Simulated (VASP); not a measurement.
# Si (a cell with a defect) in VASP: single point with PBE

Aim: the single point of Si (a cell with a defect) with PBE.

Everything below comes from runs of VASP 6.6.1. Logs are shortened: lines on timing, memory, paths and dates and some standing lists are left out, and cuts for length are marked.

## 1. The cell of the first run

The cell holds a defect, 63 atoms: a = 10.860 Å, b = 10.860 Å, c = 10.860 Å, α = 90.00°, β = 90.00°, γ = 90.00°.

## 2. Single point, PBE

INCAR reads:

```
  ALGO = Normal
  EDIFF = 1E-6
  ENCUT = 400
  GGA = PE
  GGA_COMPAT = False
  ISIF = 2
  ISMEAR = 0
  LASPH = True
  LCHARG = False
  LREAL = Auto
  LWAVE = False
  NBANDS = 163
  NELM = 120
  PREC = Accurate
  SIGMA = 0.05
```

KPOINTS reads:

```
k-points
0
Gamma
  1 1 1
```

POSCAR reads:

```
Si
1.0
   10.8600000000      0.0000000000      0.0000000000
    0.0000000000     10.8600000000      0.0000000000
    0.0000000000      0.0000000000     10.8600000000
Si
63
Direct
    0.5012773481      0.0005783610      0.0005411602
    0.6334153775      0.1327162983      0.1211395948
    0.7685011971      0.2678023941      0.0015826888
    0.9194606814      0.4187620626      0.1032439227
    0.7512372928      0.0023679558      0.2471888582
    0.8768255985      0.1309926335      0.3674274401
   -0.0000224678     -0.0004953039      0.0005563536
    0.1254229282      0.1251592081      0.1251239411
    0.2472067219      0.2515061694      0.0002930018
    0.3741141805      0.3747547882      0.1249201657
    0.5002034070      0.4992786372      0.0005563536
    0.6258580110      0.6247239411      0.1251239411
    0.7522047882      0.7465078269      0.0002930018
    0.8754534070      0.8734154696      0.1249199816
    0.2511639963     -0.0009104052      0.2492365562
    0.3777643646      0.1245088398      0.3731990792
    0.5030670350      0.2505384899      0.2471884899
    0.6316918048      0.3761266114      0.3674271639
    0.7622022099      0.5024889503      0.2408350829
    0.8730381215      0.6271001842      0.3782139963
    0.5001911602     -0.0005075506      0.5003986188
    0.6258043278      0.1251051565      0.6236009208
    0.7507113260      0.2500124309      0.4969544199
    0.8744544199      0.3737557090      0.6238127072
    0.7499414365      0.0010150092      0.7509890424
    0.8756627993      0.1268150092      0.8761986188
    0.0988170350      0.5981177716      0.1273981584
    0.2354189687      0.7347199816      0.0047784530
    0.3700627993      0.8693638122      0.1232919890
    0.0031875691      0.2615031308      0.2408349908
    0.1277986188      0.3723388582      0.3782141805
    0.2484900552      0.4984618785      0.2513214549
    0.3745117864      0.6262954880      0.3741472376
    0.4997883978      0.7504649171      0.2492364641
    0.6252074586      0.8770652855      0.3731991713
   -0.0000385820      0.0013641805      0.4965634438
    0.1262760589      0.1214732044      0.6251990792
    0.2525590239      0.2462021179      0.5020684162
    0.3764089319      0.3735947514      0.6251271639
    0.5020635359      0.4992624309      0.4965632597
    0.6221724678      0.6255770718      0.6251989871
    0.7469011050      0.7518602210      0.5020683241
    0.8742938306      0.8757096685      0.6251275322
    0.2487747698     -0.0040363720      0.7526832413
    0.3739642726      0.1246824125      0.8739319521
    0.5017138122      0.2492421731      0.7509889503
    0.6275133517      0.3749636280      0.8761986188
    0.7495266114      0.5000479742      0.7485664825
    0.8760694291      0.6161023941      0.8779986188
   -0.0008390424      0.7477912523      0.2513208103
    0.1269943831      0.8738127072      0.3741469613
    0.0000158379      0.4993170350      0.5001117864
    0.1241191529      0.6234200737      0.6265860037
    0.2494978821      0.7487989871      0.5018051565
    0.3746638122      0.8739651934      0.6256619705
    0.0007470534      0.2488279926      0.7485662063
    0.1168024862      0.3753704420      0.8779976059
    0.2462683241      0.4962177716      0.7525595764
    0.3703252302      0.6218737569      0.8779446593
    0.4966627993      0.7480762431      0.7526826888
    0.6253814917      0.8732654696      0.8739317680
   -0.0030835175      0.7455686004      0.7525600368
    0.1225722836      0.8696259669      0.8779449355
```

Potentials or basis: VASP PAW PBE potentials, release 64 (Si).

Run with:

```sh
> cat potpaw_PBE.64/Si/POTCAR > POTCAR
> mpirun -np 1 vasp_gam > vasp.out
```

OUTCAR:

```text
EDIFF = 1E-6
   ENCUT = 400
   GGA = PE
   ISIF = 2
   ISMEAR = 0
   LASPH = True
   LREAL = Auto
   NELM = 120
   PREC = Accurate

 ion  position               nearest neighbor table
   1  0.501  0.001  0.001-  45 2.37  61 2.37   2 2.42  29 2.42
   2  0.633  0.133  0.121-  17 2.35   5 2.35   1 2.42   3 2.45
   3  0.769  0.268  0.002-  26 2.36  47 2.36   2 2.45   4 2.57
   4  0.919  0.419  0.103-  19 2.44  30 2.44   3 2.57  27 2.77
   5  0.751  0.002  0.247-   2 2.35   6 2.35  14 2.35  35 2.37
   6  0.877  0.131  0.367-   5 2.35  23 2.35  36 2.40  30 2.40
[... 40 lines left out ...]
  47  0.628  0.375  0.876-  48 2.35   3 2.36  11 2.36  46 2.36
  48  0.750  0.500  0.749-  49 2.34  47 2.35  24 2.36  41 2.36
  49  0.876  0.616  0.878-  48 2.34  62 2.36  13 2.36
  50  0.999  0.748  0.251-  20 2.34  14 2.36  51 2.36  27 2.37
  51  0.127  0.874  0.374-  15 2.35  54 2.35  50 2.36  36 2.36
  52  0.000  0.499  0.500-  53 2.35  24 2.35  31 2.36  20 2.36
  53  0.124  0.623  0.627-  52 2.35  58 2.35  62 2.35  54 2.35
  54  0.249  0.749  0.502-  55 2.35  33 2.35  51 2.35  53 2.35
  55  0.375  0.874  0.626-  54 2.35  60 2.35  44 2.35  21 2.36
  56  0.001  0.249  0.749-  57 2.34  26 2.35  24 2.36  37 2.36
  57  0.117  0.375  0.878-  56 2.34  58 2.36   9 2.36
  58  0.246  0.496  0.753-  59 2.35  53 2.35  57 2.36  39 2.38
  59  0.370  0.622  0.878-  58 2.35  11 2.35  28 2.35  60 2.37
  60  0.497  0.748  0.753-  55 2.35  61 2.35  41 2.35  59 2.37
  61  0.625  0.873  0.874-  60 2.35  25 2.35   1 2.37  13 2.38
  62  0.997  0.746  0.753-  63 2.35  53 2.35  49 2.36  43 2.38
  63  0.123  0.870  0.878-  62 2.35   7 2.35  28 2.35  44 2.37

  LATTYP: Found a simple cubic cell.
 ALAT       =    10.8600000000

  Lattice vectors:

 A1 = (  10.8600000000,   0.0000000000,   0.0000000000)
 A2 = (   0.0000000000,  10.8600000000,   0.0000000000)
 A3 = (   0.0000000000,   0.0000000000,  10.8600000000)

Analysis of symmetry for initial positions (statically):
=====================================================================
 Subroutine PRICEL returns:
 Original cell was already a primitive cell.

 Routine SETGRP: Setting up the symmetry group for a
 simple cubic supercell.

 Subroutine GETGRP returns: Found  2 space group operations
 (whereof  1 operations were pure point group operations)
 out of a pool of 48 trial point group operations.

The static configuration has the point symmetry C_1 .
 The point group associated with its full space group is C_1h.

Analysis of symmetry for dynamics (positions and initial velocities):
=====================================================================
 Subroutine PRICEL returns:
 Original cell was already a primitive cell.

 Routine SETGRP: Setting up the symmetry group for a
 simple cubic supercell.

 Subroutine GETGRP returns: Found  2 space group operations
 (whereof  1 operations were pure point group operations)
 out of a pool of 48 trial point group operations.

The dynamic configuration has the point symmetry C_1 .
 The point group associated with its full space group is C_1h.

 Subroutine INISYM returns: Found  2 space group operations
 (whereof  1 operations are pure point group operations),
 and found     1 'primitive' translations

----------------------------------------------------------------------------------------

                                     Primitive cell

  volume of cell :    1280.8241

  direct lattice vectors                    reciprocal lattice vectors
    10.860000000  0.000000000  0.000000000     0.092081031  0.000000000  0.000000000
     0.000000000 10.860000000  0.000000000     0.000000000  0.092081031  0.000000000
     0.000000000  0.000000000 10.860000000     0.000000000  0.000000000  0.092081031

  length of vectors
    10.860000000 10.860000000 10.860000000     0.092081031  0.092081031  0.092081031

  position of ions in fractional coordinates (direct lattice)
     0.501277348  0.000578361  0.000541160
     0.633415378  0.132716298  0.121139595
     0.768501197  0.267802394  0.001582689
     0.919460681  0.418762063  0.103243923
     0.751237293  0.002367956  0.247188858
     0.876825598  0.130992634  0.367427440
[... 55 lines left out ...]
     0.996916482  0.745568600  0.752560037
     0.122572284  0.869625967  0.877944935

  ion indices of the primitive-cell ions
   primitive index   ion index
                 1           1
                 2           2
                 3           3
                 4           4
                 5           5
                 6           6
[... 55 lines left out ...]
                62          62
                63          63

----------------------------------------------------------------------------------------

 KPOINTS: k-points

Automatic generation of k-mesh.
 Grid dimensions read from file:
 generate k-points for:    1    1    1

 Generating k-lattice:

  Cartesian coordinates                     Fractional coordinates (reciprocal lattice)
     0.092081031  0.000000000  0.000000000     1.000000000  0.000000000  0.000000000
     0.000000000  0.092081031  0.000000000     0.000000000  1.000000000  0.000000000
     0.000000000  0.000000000  0.092081031     0.000000000  0.000000000  1.000000000

  Length of vectors
     0.092081031  0.092081031  0.092081031

  Shift w.r.t. Gamma in fractional coordinates (k-lattice)
     0.000000000  0.000000000  0.000000000

 Subroutine IBZKPT returns following result:
 ===========================================

 Found      1 irreducible k-points:

 Following reciprocal coordinates:
            Coordinates               Weight
  0.000000  0.000000  0.000000      1.000000
   k-points           NKPTS =      1   k-points in BZ     NKDIM =      1   number of bands    NBANDS=    163
   number of dos      NEDOS =    301   number of ions     NIONS =     63
   total plane-waves  NPLWV = 373248
   dimension x,y,z NGX =    72 NGY =   72 NGZ =   72
   dimension x,y,z NGXF=   144 NGYF=  144 NGZF=  144
   ions per type =              63
   NGX,Y,Z   is equivalent  to a cutoff of  11.02, 11.02, 11.02 a.u.
   NGXF,Y,Z  is equivalent  to a cutoff of  22.04, 22.04, 22.04 a.u.
 SYSTEM =  unknown system
   PREC   = accura    normal or accurate (medium, high low for compatibility)
   ISTART =      0    job   : 0-new  1-cont  2-samecut
   ICHARG =      2    charge: 1-file 2-atom 10-const
   ISPIN  =      1    spin polarized calculation?
   LNONCOLLINEAR =      F non collinear calculations
   LSORBIT =      F    spin-orbit coupling
   LASPH  =      T    aspherical Exc in radial PAW
   ENCUT  =  400.0 eV  29.40 Ry    5.42 a.u.  17.71 17.71 17.71*2*pi/ulx,y,z
   NELM   =    120;   NELMIN=  2; NELMDL= -5     # of ELM steps
   EDIFF  = 0.1E-05   stopping-criterion for ELM
   LREAL  =      T    real-space projection
   EDIFFG = 0.1E-04   stopping-criterion for IOM
   NSW    =      0    number of steps for IOM
   IBRION =     -1    ionic relax: 0-MD 1-quasi-New 2-CG
   NFREE  =      0    steps in history (QN), initial steepest desc. (CG)
   ISIF   =      2    stress and relaxation
   ISYM   =      2    0-nonsym 1-usesym 2-fastsym
   POTIM  = 0.5000    time-step for ionic-motion
   TEBEG  =    0.0;   TEEND  =   0.0 temperature during run
   PSTRESS=    0.0 pullay stress
   NELECT =     252.0000    total number of electrons
   NUPDOWN=      -1.0000    fix difference up-down
   EMIN   =  10.00;   EMAX   =-10.00  energy-range for DOS
   EFERMI =   0.00;   METHOD = LEGACY
   ISMEAR =     0;   SIGMA  =   0.05  broadening in eV -4-tet -1-fermi 0-gaus
   EFERMI_NEDOS =   21; number of points for ismear=-14 and -15
   IALGO  =     38    algorithm
   IMIX   =      4    mixing-type and parameters
     AMIX     =   0.40;   BMIX     =  1.00
     AMIX_MAG =   1.60;   BMIX_MAG =  1.00
  volume/ion in A,a.u.               =      20.33       137.20
  Fermi-wavevector in a.u.,A,eV,Ry     =   0.952164  1.799329 12.335269  0.906617
  Thomas-Fermi vector in A             =   2.080702
   LORBIT       =      0    0 simple, 1 ext, 2 COOP (PROOUT), +10 PAW based schemes
   GGA     = PE    functional components
   LHFCALC =     F    Hartree Fock is set to
   AEXX    =    0.0000 exact exchange contribution
   IVDW    =     0    specifies the selected vdW correction
   LEPSILON=     F    determine dielectric tensor
   LRPA    =     F    only Hartree local field effects (RPA)
 non-spin polarized calculation
 Gauss-broadening in eV      SIGMA  =   0.05
  energy-cutoff  :      400.00
  volume of cell :     1280.82
 maximum number of plane-waves:     11564
 NGX is ok and might be reduce to    70
   NGX = 35   NGY = 35   NGZ = 35

 number of electron     251.9999989 magnetization

 Free energy of the ion-electron system (eV)
  ---------------------------------------------------
  ext. energy  EPLUGINS =         0.00000000
  ---------------------------------------------------
  free energy    TOTEN  =      -331.92180454 eV

  energy without entropy =     -331.91368849  energy(sigma->0) =     -331.91774652

 E-fermi :   6.1717     XC(G=0):  -9.3431

 val. band max:        6.1021154439   @ k =   0.0000   0.0000   0.0000
 cond. band min:       6.2413621215   @ k =   0.0000   0.0000   0.0000
 fundamental gap:      0.1392466776
 Fermi energy:         6.1717387666

 k-point     1 :       0.0000    0.0000    0.0000
  band No.  band energies     occupation
      1      -6.1692      2.00000
      2      -5.1282      2.00000
      3      -5.1220      2.00000
      4      -5.1042      2.00000
      5      -5.0949      2.00000
      6      -5.0748      2.00000
[... 130 lines left out ...]
    137       6.9134      0.00000
    138       6.9330      0.00000
 [bands above 138 left out]

------------------------ aborting loop because EDIFF is reached ----------------------------------------

  FORCE on cell =-STRESS in cart. coord.  units (eV):
  Direction    XX          YY          ZZ          XY          YZ          ZX
  --------------------------------------------------------------------------------------
  -------------------------------------------------------------------------------------
  Total        6.3376719      6.3376719     16.9147314     -4.9116905      2.6422879      2.6422879
  in kB        7.9277666      7.9277666     21.1585652     -6.1440127      3.3052266      3.3052266
  external PRESSURE =      12.3380328 kB  Pullay stress =       0.0000000 kB

 VOLUME and BASIS-vectors are now :
 -----------------------------------------------------------------------------
  energy-cutoff  :      400.00
  volume of cell :     1280.82
      direct lattice vectors                 reciprocal lattice vectors
    10.860000000  0.000000000  0.000000000     0.092081031  0.000000000  0.000000000
     0.000000000 10.860000000  0.000000000     0.000000000  0.092081031  0.000000000
     0.000000000  0.000000000 10.860000000     0.000000000  0.000000000  0.092081031

 POSITION                                       TOTAL-FORCE (eV/Angst)
 -----------------------------------------------------------------------------------
      5.44387      0.00628      0.00588        -0.003347     -0.003347     -0.004172
      6.87889      1.44130      1.31558        -0.003012     -0.003012      0.003745
      8.34592      2.90833      0.01719         0.012721      0.012721      0.018501
      9.98534      4.54776      1.12123        -0.132829     -0.132829      0.300201
      8.15844      0.02572      2.68447        -0.004704     -0.005059     -0.008681
      9.52233      1.42258      3.99026        -0.017877     -0.018258      0.010875
[... 55 lines left out ...]
     10.82651      8.09688      8.17280         0.014488      0.044831     -0.054151
      1.33113      9.44414      9.53448         0.001634     -0.001453      0.001691
 -----------------------------------------------------------------------------------
    total drift:                               -0.003582      0.002253      0.001092

  FREE ENERGIE OF THE ION-ELECTRON SYSTEM (eV)
  ---------------------------------------------------
  free  energy   TOTEN  =      -331.9218045434 eV

  energy  without entropy=     -331.9136884898  energy(sigma->0) =     -331.91774652
```

Wall time 3.2 min (1 thread of Intel Xeon Platinum 8259CL at 2.50GHz (Skylake/Cascade Lake), shared host); peak memory 0.73 GiB.

What came out:

- Free energy: -331.9218 eV
- Pressure: 1.2 GPa
- Largest force: 0.354 eV/Å

Forces in eV/Å, atoms in the order of the input:
```
Si  -0.003 -0.003 -0.004
Si  -0.003 -0.003  0.004
Si   0.013  0.013  0.019
Si  -0.133 -0.133  0.300
Si  -0.005 -0.005 -0.009
Si  -0.018 -0.018  0.011
Si   0.003  0.003  0.000
Si   0.001  0.008 -0.005
Si  -0.017  0.025  0.002
Si  -0.003  0.005 -0.003
Si   0.003  0.003  0.000
Si   0.008  0.001 -0.005
Si   0.025 -0.017  0.002
Si   0.005 -0.003 -0.003
Si   0.001  0.003 -0.018
Si  -0.002 -0.005 -0.007
Si  -0.005 -0.005 -0.009
Si  -0.018 -0.018  0.011
Si  -0.040  0.014  0.063
Si  -0.010  0.018  0.022
Si   0.002  0.002  0.001
Si  -0.002 -0.002  0.011
Si  -0.008 -0.008  0.006
Si  -0.002 -0.002 -0.012
Si   0.013  0.016  0.013
Si   0.010  0.021  0.011
Si  -0.058 -0.058  0.002
Si  -0.034 -0.034 -0.001
Si  -0.015 -0.015 -0.010
Si   0.014 -0.040  0.063
Si   0.018 -0.010  0.022
Si  -0.009 -0.006  0.001
Si  -0.002  0.006 -0.018
Si   0.003  0.001 -0.018
Si  -0.005 -0.002 -0.007
Si   0.006  0.002 -0.014
Si   0.002 -0.010 -0.003
Si   0.013 -0.010  0.012
Si   0.028 -0.004 -0.018
Si   0.002  0.006 -0.014
Si  -0.010  0.002 -0.003
Si  -0.010  0.013  0.012
Si  -0.004  0.028 -0.018
Si   0.005  0.002  0.007
Si  -0.006  0.015  0.000
Si   0.016  0.013  0.013
Si   0.021  0.010  0.011
Si   0.004  0.006 -0.015
Si   0.023  0.072 -0.114
Si  -0.006 -0.009  0.001
Si   0.006 -0.002 -0.018
Si   0.003  0.003 -0.002
Si   0.013  0.013 -0.024
Si   0.010  0.010 -0.015
Si   0.002  0.002  0.000
Si   0.006  0.004 -0.015
Si   0.072  0.023 -0.114
Si   0.045  0.014 -0.054
Si  -0.001  0.002  0.002
Si   0.002  0.005  0.007
Si   0.015 -0.006  0.000
Si   0.014  0.045 -0.054
Si   0.002 -0.001  0.002
```

Stress tensor (GPa, compression positive):
```
 0.79 -0.61  0.33
-0.61  0.79  0.33
 0.33  0.33  2.12
```

Levels at points of the mesh, in eV from the Fermi level:
| k point | band 124 | band 125 | band 126 | band 127 | band 128 | band 129 |
| --- | --- | --- | --- | --- | --- | --- |
| (0.00, 0.00, 0.00) | -0.80 | -0.70 | -0.07 | 0.07 | 0.19 | 0.25 |

Caveat: the k points lie up to 0.58 Å⁻¹ apart.
